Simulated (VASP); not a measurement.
# ZrGeIr in VASP: a series of runs

ZrGeIr is run at these levels: PBEsol; tasks: single point.

All numbers are computed with VASP 6.6.1; they aren't measurements. Logs are shortened: lines on timing, memory, paths and dates and some standing lists are left out, and cuts for length are marked.

## 1. The cell of the first run

The cell holds an amorphous packing of atoms, 21 atoms: a = 7.660 Å, b = 7.230 Å, c = 7.270 Å, α = 91.54°, β = 91.14°, γ = 85.62°.

## 2. Single point, PBEsol

Contents of INCAR:

```
PREC = Accurate
ENCUT = 520
EDIFF = 1E-7
ISMEAR = -1
SIGMA = 0.1939
LREAL = Auto
LASPH = T
NELM = 60
ALGO = Normal
ISIF = 2
LWAVE = F
LCHARG = F
GGA = PS
NBANDS = 138
ISYM = 0
```

Contents of KPOINTS:

```
Automatic mesh
0
Gamma
  1 1 1
  0.25 0.25 0.25
```

Contents of POSCAR:

```
ZrGeIr
1.0
    7.6545470000      0.2839950000     -0.0721760000
    0.2839950000      7.2242080000     -0.0962080000
   -0.0721760000     -0.0962080000      7.2686380000
Zr Ge Ir
7 7 7
Direct
    0.4552446019      0.5643190785      0.5527044742
    0.9175757729      0.0478866570      0.0936938982
    0.8933917595      0.3754135326      0.7550124561
    0.8536801845      0.6913286729      0.4853134205
    0.2817522062      0.3007303367      0.8937793314
    0.2983840018      0.9712325144      0.6922320938
    0.1464128806      0.3246945685      0.4345337753
    0.5559003428      0.6179425493      0.9163003688
    0.6219479722      0.3065380583      0.0702624247
    0.0203187600      0.5064573964      0.1510373443
    0.7515145601      0.3794973684      0.3700243426
    0.3700573428      0.0639265221      0.2220285976
    0.1895893527      0.8238787910      0.3966009219
    0.6459327669      0.7707807404      0.2149412472
    0.2433564513      0.6910847845      0.9042204853
    0.8290315645      0.0599388080      0.4110285551
    0.8596244668      0.6893236092      0.9602546861
    0.5459080273      0.9680120858      0.9570805376
    0.3718389898      0.5234022646      0.1859849584
    0.5161150664      0.1925400061      0.5784669714
    0.7936454922     -0.0175139420      0.7427655877
```

Potentials or basis: VASP PAW PBE potentials, release 64 (Zr_sv, Ge_d, Ir).

On the command line:

```sh
cat potpaw_PBE.64/Zr_sv/POTCAR potpaw_PBE.64/Ge_d/POTCAR potpaw_PBE.64/Ir/POTCAR > POTCAR
mpirun -np 1 vasp_std > vasp.out
```

OUTCAR:

```text
PREC = Accurate
   ENCUT = 520
   EDIFF = 1E-7
   ISMEAR = -1
   LREAL = Auto
   LASPH = T
   NELM = 60
   ISIF = 2
   GGA = PS
   ISYM = 0

 ion  position               nearest neighbor table
   1  0.455  0.564  0.553-  20 2.70  19 2.74   8 2.76  11 2.87  13 2.90   7 3.13  15 3.13   6 3.24
                             4 3.30  14 3.33   5 3.51   3 3.81
   2  0.918  0.048  0.094-  16 2.41  21 2.75  17 2.81   9 2.83  18 3.09  14 3.15  11 3.28  13 3.36
                             3 3.45   7 3.65   5 3.78
   3  0.893  0.375  0.755-  17 2.68  11 2.98  21 3.00   4 3.04   7 3.06   5 3.13  10 3.16   9 3.20
                             8 3.23  16 3.39   2 3.45  20 3.48   1 3.81
   4  0.854  0.691  0.485-  14 2.55  11 2.56  16 2.73  21 2.80  13 2.90  10 3.00   3 3.04   1 3.30
                             7 3.36  17 3.45
   5  0.282  0.301  0.894-  19 2.74   6 2.76  15 2.81   9 2.88  20 2.99  12 3.01  10 3.04  18 3.06
                             3 3.13   8 3.22   7 3.48   1 3.51   2 3.78
   6  0.298  0.971  0.692-  13 2.53  20 2.56  15 2.64  18 2.67   5 2.76   1 3.24   7 3.33
   7  0.146  0.325  0.435-  10 2.60  12 2.89  19 2.99  11 3.05   3 3.06  20 3.09   1 3.13  16 3.21
                             6 3.33   4 3.36   5 3.48   2 3.65
   8  0.556  0.618  0.916-  15 2.41  17 2.43  14 2.52  18 2.54   9 2.55  19 2.57   1 2.76   5 3.22
                             3 3.23
   9  0.622  0.307  0.070-  11 2.44  19 2.52   8 2.55  18 2.66   2 2.83   5 2.88   3 3.20
  10  0.020  0.506  0.151-  17 2.23   7 2.60  19 2.71  11 2.85  15 2.92   4 3.00   5 3.04   3 3.16

  11  0.752  0.379  0.370-  16 2.37   9 2.44   4 2.56  20 2.82  10 2.85   1 2.87   3 2.98   7 3.05
                             2 3.28
  12  0.370  0.064  0.222-  18 2.43  13 2.66  14 2.88   7 2.89  20 2.96   5 3.01
  13  0.190  0.824  0.397-   6 2.53  12 2.66   1 2.90   4 2.90  19 2.91  16 3.14   2 3.36
  14  0.646  0.771  0.215-  18 2.46   8 2.52  17 2.52   4 2.55  19 2.86  12 2.88  16 2.93   2 3.15
                             1 3.33
  15  0.243  0.691  0.904-   8 2.41  19 2.55   6 2.64   5 2.81  10 2.92  17 2.98   1 3.13  18 3.19

  16  0.829  0.060  0.411-  11 2.37   2 2.41  21 2.51   4 2.73  20 2.80  14 2.93  13 3.14   7 3.21
                             3 3.39
  17  0.860  0.689  0.960-  10 2.23   8 2.43  14 2.52   3 2.68  21 2.69   2 2.81  15 2.98  18 3.02
                             4 3.45
  18  0.546  0.968  0.957-  12 2.43  14 2.46  21 2.49   8 2.54   9 2.66   6 2.67  17 3.02   5 3.06
                             2 3.09  15 3.19  20 3.23
  19  0.372  0.523  0.186-   9 2.52  15 2.55   8 2.57  10 2.71   5 2.74   1 2.74  14 2.86  13 2.91
                             7 2.99
  20  0.516  0.193  0.578-   6 2.56   1 2.70  21 2.79  16 2.80  11 2.82  12 2.96   5 2.99   7 3.09
                            18 3.23   3 3.48
  21  0.794  0.982  0.743-  18 2.49  16 2.51  17 2.69   2 2.75  20 2.79   4 2.80   3 3.00

IMPORTANT INFORMATION: All symmetrisations will be switched off!
NOSYMM: (Re-)initialisation of all symmetry stuff for point group C_1.

----------------------------------------------------------------------------------------

                                     Primitive cell

  volume of cell :     401.2507

  direct lattice vectors                    reciprocal lattice vectors
     7.654547000  0.283995000 -0.072176000     0.130843143 -0.005127251  0.001231380
     0.283995000  7.224208000 -0.096208000    -0.005127251  0.138648800  0.001784249
    -0.072176000 -0.096208000  7.268638000     0.001231380  0.001784249  0.137613200

  length of vectors
     7.660153544  7.230428090  7.269632984     0.130949353  0.138755043  0.137630275

  position of ions in fractional coordinates (direct lattice)
     0.455244602  0.564319078  0.552704474
     0.917575773  0.047886657  0.093693898
     0.893391759  0.375413533  0.755012456
     0.853680184  0.691328673  0.485313420
     0.281752206  0.300730337  0.893779331
     0.298384002  0.971232514  0.692232094
[... 13 lines left out ...]
     0.516115066  0.192540006  0.578466971
     0.793645492  0.982486058  0.742765588

  ion indices of the primitive-cell ions
   primitive index   ion index
                 1           1
                 2           2
                 3           3
                 4           4
                 5           5
                 6           6
[... 13 lines left out ...]
                20          20
                21          21

----------------------------------------------------------------------------------------

 KPOINTS: Automatic mesh

Automatic generation of k-mesh.
 Grid dimensions read from file:
 generate k-points for:    1    1    1

 Generating k-lattice:

  Cartesian coordinates                     Fractional coordinates (reciprocal lattice)
     0.130843143 -0.005127251  0.001231380     1.000000000  0.000000000  0.000000000
    -0.005127251  0.138648800  0.001784249     0.000000000  1.000000000 -0.000000000
     0.001231380  0.001784249  0.137613200     0.000000000 -0.000000000  1.000000000

  Length of vectors
     0.130949353  0.138755043  0.137630275

  Shift w.r.t. Gamma in fractional coordinates (k-lattice)
     0.250000000  0.250000000  0.250000000

 Subroutine IBZKPT returns following result:
 ===========================================

 Found      1 irreducible k-points:

 Following reciprocal coordinates:
            Coordinates               Weight
  0.250000  0.250000  0.250000      2.000000
   k-points           NKPTS =      1   k-points in BZ     NKDIM =      1   number of bands    NBANDS=    138
   number of dos      NEDOS =    301   number of ions     NIONS =     21
   total plane-waves  NPLWV = 174960
   dimension x,y,z NGX =    60 NGY =   54 NGZ =   54
   dimension x,y,z NGXF=   120 NGYF=  108 NGZF=  108
   ions per type =               7   7   7
   NGX,Y,Z   is equivalent  to a cutoff of  13.02, 12.42, 12.35 a.u.
   NGXF,Y,Z  is equivalent  to a cutoff of  26.04, 24.83, 24.70 a.u.
 SYSTEM =  unknown system
   PREC   = accura    normal or accurate (medium, high low for compatibility)
   ISTART =      0    job   : 0-new  1-cont  2-samecut
   ICHARG =      2    charge: 1-file 2-atom 10-const
   ISPIN  =      1    spin polarized calculation?
   LNONCOLLINEAR =      F non collinear calculations
   LSORBIT =      F    spin-orbit coupling
   LASPH  =      T    aspherical Exc in radial PAW
   ENCUT  =  520.0 eV  38.22 Ry    6.18 a.u.  14.24 13.44 13.52*2*pi/ulx,y,z
   NELM   =     60;   NELMIN=  2; NELMDL= -5     # of ELM steps
   EDIFF  = 0.1E-06   stopping-criterion for ELM
   LREAL  =      T    real-space projection
   EDIFFG = 0.1E-05   stopping-criterion for IOM
   NSW    =      0    number of steps for IOM
   IBRION =     -1    ionic relax: 0-MD 1-quasi-New 2-CG
   NFREE  =      0    steps in history (QN), initial steepest desc. (CG)
   ISIF   =      2    stress and relaxation
   ISYM   =      0    0-nonsym 1-usesym 2-fastsym
   POTIM  = 0.5000    time-step for ionic-motion
   TEBEG  =    0.0;   TEEND  =   0.0 temperature during run
   PSTRESS=    0.0 pullay stress
   NELECT =     245.0000    total number of electrons
   NUPDOWN=      -1.0000    fix difference up-down
   EMIN   =  10.00;   EMAX   =-10.00  energy-range for DOS
   EFERMI =   0.00;   METHOD = LEGACY
   ISMEAR =    -1;   SIGMA  =   0.19  broadening in eV -4-tet -1-fermi 0-gaus
   EFERMI_NEDOS =   21; number of points for ismear=-14 and -15
   IALGO  =     38    algorithm
   IMIX   =      4    mixing-type and parameters
     AMIX     =   0.40;   BMIX     =  1.00
     AMIX_MAG =   1.60;   BMIX_MAG =  1.00
  volume/ion in A,a.u.               =      19.11       128.94
  Fermi-wavevector in a.u.,A,eV,Ry     =   1.388859  2.624564 26.244691  1.928930
  Thomas-Fermi vector in A             =   2.512945
   LORBIT       =      0    0 simple, 1 ext, 2 COOP (PROOUT), +10 PAW based schemes
   GGA     = PS    functional components
   LHFCALC =     F    Hartree Fock is set to
   AEXX    =    0.0000 exact exchange contribution
   IVDW    =     0    specifies the selected vdW correction
   LEPSILON=     F    determine dielectric tensor
   LRPA    =     F    only Hartree local field effects (RPA)
 non-spin polarized calculation
  energy-cutoff  :      520.00
  volume of cell :      401.25
 maximum number of plane-waves:     10809
 NGX is ok and might be reduce to    56
   NGX = 29   NGY = 27   NGZ = 27

 number of electron     244.9999965 magnetization

 Free energy of the ion-electron system (eV)
  ---------------------------------------------------
  ext. energy  EPLUGINS =         0.00000000
  ---------------------------------------------------
  free energy    TOTEN  =      -168.17663786 eV

  energy without entropy =     -166.22318872  energy(sigma->0) =     -167.19991329

 E-fermi :   8.0130     XC(G=0): -11.8241

 val. band max:        7.8797641374   @ k =   0.2500   0.2500   0.2500
 cond. band min:       8.0137590435   @ k =   0.2500   0.2500   0.2500
 fundamental gap:      0.1339949061
 Fermi energy:         8.0130241763

 k-point     1 :       0.2500    0.2500    0.2500
  band No.  band energies     occupation
      1     -41.0965      2.00000
      2     -40.9923      2.00000
      3     -40.9670      2.00000
      4     -40.8699      2.00000
      5     -40.8630      2.00000
      6     -40.6178      2.00000
[... 126 lines left out ...]
    133       9.2686      0.00308
    134       9.3599      0.00192
 [bands above 134 left out]

------------------------ aborting loop because EDIFF is reached ----------------------------------------

  FORCE on cell =-STRESS in cart. coord.  units (eV):
  Direction    XX          YY          ZZ          XY          YZ          ZX
  --------------------------------------------------------------------------------------
  -------------------------------------------------------------------------------------
  Total      -11.1120494      3.8554053      9.3592856     -0.4277078     -8.5778021      6.1485134
  in kB      -44.3699553     15.3944746     37.3712418     -1.7078198    -34.2508103     24.5507605
  external PRESSURE =       2.7985870 kB  Pullay stress =       0.0000000 kB

 VOLUME and BASIS-vectors are now :
 -----------------------------------------------------------------------------
  energy-cutoff  :      520.00
  volume of cell :      401.25
      direct lattice vectors                 reciprocal lattice vectors
     7.654547000  0.283995000 -0.072176000     0.130843143 -0.005127251  0.001231380
     0.283995000  7.224208000 -0.096208000    -0.005127251  0.138648800  0.001784249
    -0.072176000 -0.096208000  7.268638000     0.001231380  0.001784249  0.137613200

 POSITION                                       TOTAL-FORCE (eV/Angst)
 -----------------------------------------------------------------------------------
      3.60506      4.15287      3.93026        -0.095895     -0.275623     -0.282588
      7.03046      0.59752      0.61019         1.200742     -0.166133     -1.698575
      6.89063      2.89315      5.38731        -1.472495     -1.775484      0.539439
      6.69584      5.19005      3.39944         1.832629      1.195013      2.195375
      2.17758      2.16657      6.44729         0.310925      0.662590      0.554277
      2.50986      7.03453      4.91661        -0.853532     -0.459106      0.665192
[... 13 lines left out ...]
      3.96356      1.48187      4.14889         0.313123      0.508721     -0.230925
      6.30041      7.25161      5.24709         0.483967      0.627741     -0.377602
 -----------------------------------------------------------------------------------
    total drift:                                0.000381      0.000315      0.004680

  FREE ENERGIE OF THE ION-ELECTRON SYSTEM (eV)
  ---------------------------------------------------
  free  energy   TOTEN  =      -168.1766378609 eV

  energy  without entropy=     -166.2231887221  energy(sigma->0) =     -167.19991329
```

It took 14 min on 1 thread of AMD EPYC 7R13, shared host; peak memory 0.42 GiB.

Results:

```
Free energy   : -168.1766 eV
Pressure      : 0.3 GPa
Largest force : 3.375 eV/Å
```

Forces in eV/Å, atoms in the order of the input:
```
Zr  -0.096 -0.276 -0.283
Zr   1.201 -0.166 -1.699
Zr  -1.472 -1.775  0.539
Zr   1.833  1.195  2.195
Zr   0.311  0.663  0.554
Zr  -0.854 -0.459  0.665
Zr   0.570 -1.015 -0.625
Ge   0.011 -0.347 -1.506
Ge   0.062 -0.990 -0.565
Ge   1.538 -1.425  0.820
Ge  -0.196 -0.308  0.839
Ge  -0.850  0.598  1.227
Ge  -0.822 -1.351 -2.131
Ge  -0.713  0.492  0.895
Ir  -1.650 -0.025 -1.352
Ir   0.810  0.348  1.369
Ir  -0.292  2.388 -2.367
Ir  -0.374  1.071  0.326
Ir   0.188  0.245  1.707
Ir   0.313  0.509 -0.231
Ir   0.484  0.628 -0.378
```

Levels at points of the mesh, in eV from the Fermi level:
| k point | band 120 | band 121 | band 122 | band 123 | band 124 | band 125 |
| --- | --- | --- | --- | --- | --- | --- |
| (0.25, 0.25, 0.25) | -0.41 | -0.22 | -0.13 | 0.00 | 0.13 | 0.30 |

Caveat: the k points lie up to 0.87 Å⁻¹ apart; the PAW data sets were made with another functional, which shifts forces and pressure a little; spin-orbit coupling is left out, which moves the levels of the heavy elements.

## 3. Single point, PBEsol

Contents of INCAR:

```
SYSTEM = ZrGeIr
ALGO = Normal
EDIFF = 1E-7
ENCUT = 520
GGA = PS
ISIF = 2
ISMEAR = -1
ISYM = 0
LASPH = .True.
LCHARG = .False.
LREAL = Auto
LWAVE = .False.
NBANDS = 138
NELM = 80
PREC = Accurate
SIGMA = 0.1939
```

KPOINTS is that of step 2.

Contents of POSCAR:

```
ZrGeIr
1.0
    7.6545470000      0.2839950000     -0.0721760000
    0.2839950000      7.2242080000     -0.0962080000
   -0.0721760000     -0.0962080000      7.2686380000
Zr Ge Ir
7 7 7
Direct
    0.4693173753      0.6092869821      0.5177394627
    0.9169588333      0.0373354822      0.0658470532
    0.8818576270      0.3472321006      0.7638250057
    0.8849107021      0.7263782400      0.5158688206
    0.2847090227      0.2630842956      0.8880821926
    0.2872243645      0.9366204090      0.7104703910
    0.1778384557      0.2823531929      0.4696119554
    0.5478343201      0.6271689155      0.8854659094
    0.5860451318      0.2949289677      0.0893282785
    0.0329555834      0.4861797742      0.1955454359
    0.7460355204      0.3969742831      0.3777248174
    0.3876841725      0.1285243927      0.2510114780
    0.2346392181      0.8229414975      0.3503961644
    0.6094965380      0.8283039567      0.2399700589
    0.2143744854      0.7025181461      0.8922386228
    0.8295378240      0.0675163897      0.4150906042
    0.8756619029      0.6790211520      0.9411550060
    0.5528077151      0.9742981554      0.9287497502
    0.3597398408      0.5478250749      0.1948861310
    0.5165048173      0.1934932238      0.6223607294
    0.8349098373     -0.0141902889      0.7452147477
```

Potentials or basis: VASP PAW PBE potentials, release 64 (Zr_sv, Ge_d, Ir).

On the command line:

```sh
cat potpaw_PBE.64/Zr_sv/POTCAR potpaw_PBE.64/Ge_d/POTCAR potpaw_PBE.64/Ir/POTCAR > POTCAR
mpirun -np 1 vasp_std > vasp.out
```

It took 11 min on 1 thread of AMD EPYC 7R13, shared host; peak memory 0.42 GiB.

It converged, with:

| Quantity | Value |
| --- | --- |
| Free energy | -167.2276 eV |
| Pressure | 1.0 GPa |
| Largest force | 3.420 eV/Å |

Forces in eV/Å, atoms in the order of the input:
```
Zr   0.645 -1.630  1.468
Zr   0.983 -0.135  2.346
Zr  -0.805  0.387  0.027
Zr   1.244 -1.590 -0.436
Zr  -0.340  2.758  1.185
Zr  -1.030  0.903 -2.530
Zr  -1.860  0.645  0.028
Ge   0.136 -0.286  0.705
Ge   2.747  0.941 -0.962
Ge  -0.336  0.693 -1.721
Ge   0.517 -0.235  0.828
Ge   0.268 -1.938  0.115
Ge  -2.265  1.387 -0.600
Ge   1.166 -0.193 -0.009
Ir  -1.643 -2.791  1.098
Ir   0.403  1.181 -1.054
Ir   0.029 -0.078  0.122
Ir   0.315  0.205  1.330
Ir   0.278 -1.081 -1.149
Ir   0.444  0.206 -0.508
Ir  -0.896  0.654 -0.284
```

Stress tensor (GPa, compression positive):
```
-4.74  0.53  0.18
 0.53  3.64 -1.84
 0.18 -1.84  4.21
```

Levels at points of the mesh, in eV from the Fermi level:
```csv
k point,band 120,band 121,band 122,band 123,band 124,band 125,band 126,band 127
"(0.25, 0.25, 0.25)",-0.30,-0.26,-0.17,-0.04,0.15,0.23,0.40,0.51
```

Caveat: the k points lie up to 0.87 Å⁻¹ apart; the PAW data sets were made with another functional, which shifts forces and pressure a little; spin-orbit coupling is left out, which moves the levels of the heavy elements.

(Continued in part 2 of 2.)
